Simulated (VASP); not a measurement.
A 63-atom supercell of Si (diamond) holds B on the Si site with a neighbouring Si vacancy in charge state -1. It is relaxed twice, with the total moment held at 0 and at 2 μB. Method: PBE GGA, VASP's PBE PAW potentials (set 64) (plane waves; VASP 6.6.1). Settings: PREC = Normal, LREAL = Auto, ISYM = 0, NELECT = 252.0, EDIFF = 1E-5, 400 eV cut-off, 1×1×1 Γ-centred mesh, Gaussian smearing of 0.050 eV, potentials Si B.

The cell is charged, with a uniform compensating background. The supercell is sampled at Γ alone, which is coarse: total energies, pressure and levels can be off, energies of defects by several tenths of an eV.

Question: Which spin state lies lower, and by how much?

Answer: The state with 0 μB lies lower, by 0.15 eV.

The cell is a supercell with a defect, built from Si (diamond).
